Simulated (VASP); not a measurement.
Calculation: r2SCAN meta-GGA, VASP's PBE PAW potentials (set 64) (plane waves; VASP).

VASP input:

File POSCAR:
```
K2S
1
    0.0000000000     3.6674286020     3.6674286020
    3.6674286020     0.0000000000     3.6674286020
    3.6674286020     3.6674286020    -0.0000000000
K S
2 1
Direct
  0.2500000000   0.2500000000   0.2500000000
  0.7500000000   0.7500000000   0.7500000000
  0.0000000000   0.0000000000   0.0000000000
```

INCAR:
```
LREAL = F   # projection in real space or not
EDIFF = 1E-6   # SCF stop (eV)
ALGO = Normal   # blocked Davidson
LASPH = T
ISMEAR = 0   # Gaussian
PREC = Accurate
SYSTEM = K2S
METAGGA = R2SCAN
LWAVE = F
LMIXTAU = T
IBRION = 2   # conjugate gradients
NELM = 100   # most electronic steps
EDIFFG = -0.02   # ionic stop
LCHARG = F
ISIF = 3
ENCUT = 400
NSW = 60
SIGMA = 0.05
```

File KPOINTS:
```
Automatic mesh
0
Gamma
5 5 5
0 0 0
```

POTCAR, in this order: K_sv S (PBE.64 set). Program: vasp_std.

What VASP printed:

**OSZICAR**
```
       N       E                     dE             d eps       ncg     rms          rms(c)
DAV:   1     0.115196922554E+03    0.11520E+03   -0.10208E+04   320   0.110E+03
DAV:   2    -0.202938750253E+02   -0.13549E+03   -0.13467E+03   376   0.318E+02
DAV:   3    -0.306835017095E+02   -0.10390E+02   -0.10369E+02   608   0.653E+01
DAV:   4    -0.309364476857E+02   -0.25295E+00   -0.25289E+00   424   0.100E+01
DAV:   5    -0.309478301769E+02   -0.11382E-01   -0.11382E-01   560   0.144E+00    0.550E+00
DAV:   6    -0.251635813199E+02    0.57842E+01   -0.47387E+00   488   0.191E+01    0.419E+00
DAV:   7    -0.232722321427E+02    0.18913E+01   -0.12702E+00   408   0.837E+00    0.299E+00
DAV:   8    -0.237321365468E+02   -0.45990E+00   -0.69796E-01   376   0.653E+00    0.246E+00
DAV:   9    -0.235389907612E+02    0.19315E+00   -0.54305E-01   344   0.585E+00    0.980E-01
DAV:  10    -0.237759061946E+02   -0.23692E+00   -0.18237E-01   328   0.402E+00    0.959E-01
DAV:  11    -0.237772795696E+02   -0.13734E-02   -0.62014E-02   320   0.181E+00    0.550E-01
DAV:  12    -0.237768607566E+02    0.41881E-03   -0.22902E-02   320   0.152E+00    0.127E-01
DAV:  13    -0.237989463098E+02   -0.22086E-01   -0.42276E-02   320   0.179E+00    0.143E-01
DAV:  14    -0.237981578252E+02    0.78848E-03   -0.14217E-03   416   0.369E-01    0.864E-02
DAV:  15    -0.237995331048E+02   -0.13753E-02   -0.39059E-04   392   0.123E-01    0.876E-02
DAV:  16    -0.238025323942E+02   -0.29993E-02   -0.31337E-03   368   0.433E-01    0.241E-02
DAV:  17    -0.238036453617E+02   -0.11130E-02   -0.69174E-04   336   0.237E-01    0.438E-02
DAV:  18    -0.238038185963E+02   -0.17323E-03   -0.76708E-05   528   0.885E-02    0.380E-02
DAV:  19    -0.238038501598E+02   -0.31564E-04   -0.16324E-05   360   0.347E-02    0.403E-02
DAV:  20    -0.238038969066E+02   -0.46747E-04   -0.61867E-05   368   0.590E-02    0.280E-02
DAV:  21    -0.238039472075E+02   -0.50301E-04   -0.59790E-05   328   0.702E-02    0.672E-03
DAV:  22    -0.238039527773E+02   -0.55698E-05   -0.54086E-06   288   0.197E-02    0.533E-03
DAV:  23    -0.238039533283E+02   -0.55098E-06   -0.50767E-07   360   0.647E-03
   1 F= -.23803953E+02 E0= -.23803953E+02  d E =-.238040E+02
       N       E                     dE             d eps       ncg     rms          rms(c)
DAV:   1    -0.238601974332E+02   -0.56245E-01   -0.15116E+00   336   0.127E+01    0.143E+00
DAV:   2    -0.238203201533E+02    0.39877E-01   -0.13062E-01   472   0.321E+00    0.690E-01
DAV:   3    -0.238069167568E+02    0.13403E-01   -0.48582E-02   560   0.186E+00    0.349E-01
DAV:   4    -0.238045160800E+02    0.24007E-02   -0.65018E-03   320   0.887E-01    0.207E-01
DAV:   5    -0.238078661725E+02   -0.33501E-02   -0.46224E-03   320   0.785E-01    0.801E-02
DAV:   6    -0.238013543978E+02    0.65118E-02   -0.82828E-03   320   0.971E-01    0.310E-02
DAV:   7    -0.238091237353E+02   -0.77693E-02   -0.61953E-03   320   0.865E-01    0.247E-02
DAV:   8    -0.238091973883E+02   -0.73653E-04   -0.27583E-04   552   0.106E-01    0.285E-02
DAV:   9    -0.238091016378E+02    0.95750E-04   -0.32365E-05   368   0.710E-02    0.179E-02
DAV:  10    -0.238095571606E+02   -0.45552E-03   -0.18842E-04   320   0.196E-01    0.633E-03
DAV:  11    -0.238095752085E+02   -0.18048E-04   -0.56012E-06   400   0.275E-02    0.441E-03
DAV:  12    -0.238095734798E+02    0.17288E-05   -0.90442E-07   288   0.989E-03    0.318E-03
DAV:  13    -0.238095819910E+02   -0.85112E-05   -0.85256E-06   320   0.337E-02    0.360E-03
DAV:  14    -0.238095855550E+02   -0.35640E-05   -0.12459E-06   240   0.128E-02    0.143E-03
DAV:  15    -0.238095855620E+02   -0.70138E-08   -0.11496E-07   208   0.294E-03
   2 F= -.23809586E+02 E0= -.23809586E+02  d E =-.563223E-02
       N       E                     dE             d eps       ncg     rms          rms(c)
DAV:   1    -0.238294239895E+02   -0.19838E-01   -0.56698E-01   336   0.775E+00    0.873E-01
DAV:   2    -0.238143878006E+02    0.15036E-01   -0.48786E-02   472   0.196E+00    0.420E-01
DAV:   3    -0.238092765035E+02    0.51113E-02   -0.18696E-02   560   0.115E+00    0.212E-01
DAV:   4    -0.238080742107E+02    0.12023E-02   -0.28003E-03   320   0.567E-01    0.123E-01
DAV:   5    -0.238098689335E+02   -0.17947E-02   -0.16993E-03   320   0.472E-01    0.535E-02
DAV:   6    -0.238047807469E+02    0.50882E-02   -0.31327E-03   320   0.595E-01    0.178E-02
DAV:   7    -0.238099076845E+02   -0.51269E-02   -0.28791E-03   320   0.599E-01    0.160E-02
DAV:   8    -0.238101510253E+02   -0.24334E-03   -0.12190E-04   536   0.948E-02    0.183E-02
DAV:   9    -0.238101167863E+02    0.34239E-04   -0.57478E-06   368   0.312E-02    0.135E-02
DAV:  10    -0.238103394474E+02   -0.22266E-03   -0.69912E-05   320   0.116E-01    0.435E-03
DAV:  11    -0.238103431073E+02   -0.36599E-05   -0.15341E-06   336   0.131E-02    0.299E-03
DAV:  12    -0.238103451799E+02   -0.20725E-05   -0.36573E-07   216   0.648E-03    0.355E-03
DAV:  13    -0.238103472622E+02   -0.20823E-05   -0.16833E-06   240   0.155E-02    0.268E-03
DAV:  14    -0.238103483127E+02   -0.10506E-05   -0.13985E-06   240   0.114E-02    0.958E-04
DAV:  15    -0.238103484357E+02   -0.12297E-06   -0.22462E-07   160   0.317E-03
   3 F= -.23810348E+02 E0= -.23810348E+02  d E =-.639511E-02
```

OUTCAR:
```
------------------------ aborting loop because EDIFF is reached ----------------------------------------
  FORCE on cell =-STRESS in cart. coord.  units (eV):
  Direction    XX          YY          ZZ          XY          YZ          ZX
  --------------------------------------------------------------------------------------
  Total       -0.0182144     -0.0182144     -0.0182144     -0.0000000     -0.0000000      0.0000000
  in kB       -0.2863472     -0.2863472     -0.2863472     -0.0000000     -0.0000000      0.0000000
  external PRESSURE =      -0.2863472 kB  Pullay stress =       0.0000000 kB
  volume of cell :      101.91
      direct lattice vectors                 reciprocal lattice vectors
     0.000000000  3.707380311  3.707380311    -0.134866121  0.134866121  0.134866121
     3.707380311  0.000000000  3.707380311     0.134866121 -0.134866121  0.134866121
     3.707380311  3.707380311 -0.000000000     0.134866121  0.134866121 -0.134866121
 POSITION                                       TOTAL-FORCE (eV/Angst)
 -----------------------------------------------------------------------------------
      1.85369      1.85369      1.85369         0.000000     -0.000000     -0.000000
      5.56107      5.56107      5.56107        -0.000000     -0.000000      0.000000
      0.00000      0.00000      0.00000        -0.000000      0.000000     -0.000000
 -----------------------------------------------------------------------------------
    total drift:                                0.000000      0.000000      0.000000
  FREE ENERGIE OF THE ION-ELECTRON SYSTEM (eV)
  ---------------------------------------------------
  free  energy   TOTEN  =       -23.8103484357 eV

  energy  without entropy=      -23.8103484357  energy(sigma->0) =      -23.81034844

 reached required accuracy - stopping structural energy minimisation
```
(Selected blocks of OUTCAR.)

### CONTCAR
```
K2S
   1.00000000000000
     0.0000000000000000    3.7073803108727690    3.7073803108727690
     3.7073803108727690    0.0000000000000000    3.7073803108727690
     3.7073803108727690    3.7073803108727690   -0.0000000000000000
  K               S
     2     1
Direct
     0.2500000000000000    0.2500000000000000    0.2500000000000000
     0.7500000000000000    0.7500000000000000    0.7500000000000000
     0.0000000000000000    0.0000000000000000    0.0000000000000000
```

File OUTCAR:
```
 val. band max:       -0.6301394675   @ k =  -0.4000   0.4000   0.0000

 cond. band min:       2.1272193447   @ k =   0.0000   0.0000   0.0000


 Fermi energy:        -0.4052256107

 k-point     1 :       0.0000    0.0000    0.0000
  band No.  band energies     occupation
      1     -31.0864      2.00000
      2     -31.0078      2.00000
      3     -13.9032      2.00000
      4     -13.9031      2.00000
      5     -13.9031      2.00000
      6     -13.6746      2.00000
      7     -13.6746      2.00000
      8     -13.6746      2.00000
      9     -10.6625      2.00000
     10      -0.8125      2.00000
     11      -0.8125      2.00000
     12      -0.8125      2.00000
     13       2.1272      0.00000
     14       5.3282      0.00000
     15       5.3282      0.00000
     16       7.3652      0.00000

 k-point     2 :       0.2000    0.0000    0.0000
  band No.  band energies     occupation
      1     -31.0786      2.00000
      2     -31.0150      2.00000
      3     -13.8962      2.00000
      4     -13.8841      2.00000
      5     -13.8841      2.00000
      6     -13.7325      2.00000
      7     -13.6991      2.00000
      8     -13.6991      2.00000
      9     -10.5892      2.00000
     10      -1.0212      2.00000
     11      -0.7688      2.00000
     12      -0.7688      2.00000
     13       2.8517      0.00000
     14       5.3752      0.00000
     15       5.3752      0.00000
     16       6.5914      0.00000

 k-point     3 :       0.4000    0.0000    0.0000
  band No.  band energies     occupation
      1     -31.0584      2.00000
      2     -31.0341      2.00000
      3     -13.8976      2.00000
      4     -13.8316      2.00000
      5     -13.8316      2.00000
      6     -13.8071      2.00000
      7     -13.7604      2.00000
      8     -13.7603      2.00000
      9     -10.4789      2.00000
     10      -1.2022      2.00000
     11      -0.6974      2.00000
     12      -0.6974      2.00000
     13       4.0063      0.00000
...
```

Energy and stress use the plane-wave basis of the starting cell.

The compound is K2S in the antifluorite structure. This run relaxes it. Symmetry was kept, so distortions that lower it aren't found. The start is the result of an earlier pass.
